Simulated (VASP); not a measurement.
TiAl3 in the cubic L1₂ structure (space group Pm-3m), a metastable form and not the stable tetragonal D0₂₂ phase: the formation energy from VASP (plane waves, PAW) at several levels of theory. The references are the elements' solids at the same level; no temperature or zero-point terms are added.

```csv
level,formation energy (eV/atom)
LDA,-0.395
r2SCAN,-0.414
```

The cell of the LDA run:

Space group Pm-3m (No. 221); a = b = c = 3.9085 Å, α = β = γ = 90.00°

```
atom  site  symmetry       x       y       z
----  ----  --------  ------  ------  ------
Ti      1a      m-3m  0.0000  0.0000  0.0000
Al      3c    4/mm.m  0.0000  0.5000  0.5000
```

Only levels that ran to the end are used. Left out are those held back, those with too coarse a band path, GW runs whose mesh misses a band edge, hybrids' fits of cells that aren't cubic and levels without matching references; a question may draw on a part of the rest.
